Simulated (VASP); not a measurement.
Method: PBE GGA, VASP's PBE PAW potentials (set 64) (plane waves; VASP).

The input files of a VASP run:

**KPOINTS**
```
Regular mesh
0
G
10 7 1
```

### INCAR
```
NELMIN=4
LDIPOL=.TRUE.
ALGO=Normal   # blocked Davidson
LASPH=.TRUE.   # aspherical one-centre terms
LCHARG=.FALSE.
IDIPOL=3
SYSTEM=Al(110) slab
NELM=100
SIGMA=0.1   # width (eV)
LREAL=.FALSE.   # projection in real space or not
DIPOL=0.5 0.5 0.5
LWAVE=.FALSE.
ISMEAR=1
GGA=PE   # PBE
EDIFF=1E-6
ENCUT=400
LORBIT=11   # lm-projected
LVHAR=.TRUE.
PREC=Normal
```

**POSCAR**
```
Al(110) slab
2.8537170
  1.0000001551   0.0000000000   0.0000000000
  0.0000000000   1.4142140107   0.0000000000
  0.0000000000   0.0000000000   9.2378309878
Al
8
Direct
  0.0000000000   0.0000000000   0.3076778713
  0.5000000000   0.5000000000   0.3579288823
  0.0000000000   0.0000000000   0.4155976629
  0.5000000000   0.5000000000   0.4693454223
  0.0000000000   0.0000000000   0.5306545777
  0.5000000000   0.5000000000   0.5844023371
  0.0000000000   0.0000000000   0.6420711177
  0.5000000000   0.5000000000   0.6923221287
```

POTCAR, in this order: Al (PBE.64 set). Program: vasp_std. Read from the step before: WAVECAR.

The resulting files:

OSZICAR:
```
       N       E                     dE             d eps       ncg     rms          rms(c)
DAV:   1    -0.285505311103E+02   -0.28551E+02   -0.30786E-03   863   0.195E-01    0.404E-02
DAV:   2    -0.285503546085E+02    0.17650E-03   -0.80030E-03   999   0.337E-01    0.343E-02
DAV:   3    -0.285501436330E+02    0.21098E-03   -0.15005E-03  1006   0.160E-01    0.389E-03
DAV:   4    -0.285501446782E+02   -0.10452E-05   -0.34780E-05  1065   0.289E-02    0.260E-03
DAV:   5    -0.285501442554E+02    0.42286E-06   -0.29686E-06   878   0.945E-03
   1 F= -.28550144E+02 E0= -.28550801E+02  d E =0.197110E-02
```

### OUTCAR
```
------------------------ aborting loop because EDIFF is reached ----------------------------------------
  FORCE on cell =-STRESS in cart. coord.  units (eV):
  Direction    XX          YY          ZZ          XY          YZ          ZX
  --------------------------------------------------------------------------------------
  Total       -5.1667494     -1.4862228     -0.1276749      0.0000000      0.0000000      0.0000000
  in kB      -27.2652862     -7.8428984     -0.6737489      0.0000000      0.0000000      0.0000000
  external PRESSURE =     -11.9273112 kB  Pullay stress =       0.0000000 kB
  volume of cell :      303.61
      direct lattice vectors                 reciprocal lattice vectors
     2.853717442  0.000000000  0.000000000     0.350420117  0.000000000  0.000000000
     0.000000000  4.035766564  0.000000000     0.000000000  0.247784401  0.000000000
     0.000000000  0.000000000 26.362155333     0.000000000  0.000000000  0.037933165
 POSITION                                       TOTAL-FORCE (eV/Angst)
 -----------------------------------------------------------------------------------
      0.00000      0.00000      8.11105         0.000000      0.000000      0.013927
      1.42686      2.01788      9.43578         0.000000      0.000000     -0.000932
      0.00000      0.00000     10.95605         0.000000      0.000000     -0.016308
      1.42686      2.01788     12.37296         0.000000      0.000000      0.026147
      0.00000      0.00000     13.98920         0.000000      0.000000     -0.026147
      1.42686      2.01788     15.40611         0.000000      0.000000      0.016308
      0.00000      0.00000     16.92638         0.000000      0.000000      0.000932
      1.42686      2.01788     18.25110         0.000000      0.000000     -0.013927
 -----------------------------------------------------------------------------------
    total drift:                               -0.000000      0.000000      0.000000
  FREE ENERGIE OF THE ION-ELECTRON SYSTEM (eV)
  ---------------------------------------------------
  free  energy   TOTEN  =       -28.5501442554 eV

  energy  without entropy=      -28.5521153520  energy(sigma->0) =      -28.55080129

 total charge

# of ion       s       p       d       tot
------------------------------------------
    1        0.468   0.299   0.000   0.767
    2        0.430   0.330   0.000   0.760
    3        0.433   0.332   0.000   0.766
    4        0.437   0.321   0.000   0.758
    5        0.437   0.321   0.000   0.758
    6        0.433   0.332   0.000   0.766
    7        0.430   0.330   0.000   0.760
    8        0.468   0.299   0.000   0.767
--------------------------------------------------
tot          3.535   2.565   0.000   6.100
```
(Selected blocks of OUTCAR.)

The cell is a thin slab with vacuum, built from Al (fcc): (110) face.
